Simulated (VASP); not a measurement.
Input of a VASP 6.6.1 run:

File INCAR:

```
SYSTEM = YbRu
PREC = Accurate
ENCUT = 600
EDIFF = 1E-7
ISMEAR = -1
SIGMA = 0.05
LREAL = .False.
LASPH = .True.
NELM = 150
ALGO = Normal
ISIF = 3
LWAVE = .False.
LCHARG = .False.
ISPIN = 2
MAGMOM = 1 1
LORBIT = 11
LMAXMIX = 6
GGA = PE
IBRION = 2
NSW = 60
EDIFFG = -0.005
```

Contents of KPOINTS:

```
Automatic mesh
0
Gamma
  6 6 6
  0 0 0
```

The input POSCAR:

```
YbRu
1.0
    0.0000000000      2.7745200000      2.7745200000
    2.7745200000      0.0000000000      2.7745200000
    2.7745200000      2.7745200000      0.0000000000
Yb Ru
1 1
Direct
    0.5000000000      0.5000000000      0.5000000000
    0.0000000000      0.0000000000      0.0000000000
```

Potentials or basis: VASP PAW PBE potentials, release 64 (Yb, Ru_pv).

The run is started by

```sh
$ cat potpaw_PBE.64/Yb/POTCAR potpaw_PBE.64/Ru_pv/POTCAR > POTCAR
$ mpirun -np 1 vasp_std > vasp.out
```

(1) Estimate the relaxed cell.

(2) Predict the band gap on the k mesh.

Results:

(1) a = 3.944 Å, b = 3.944 Å, c = 3.944 Å, α = 60.00°, β = 60.00°, γ = 60.00°.

(2) none (metal or under the smearing width).

Caveat: spin-orbit coupling is left out, which moves the levels of the heavy elements; without U or exact exchange the f levels are misplaced, which can close gaps and shift moments and volumes.

The PBE cell relaxation behind this (2 atoms in its input) needed 7 min on one MPI rank of Intel Xeon Platinum 8259CL (Skylake/Cascade Lake). The host was shared with other jobs.
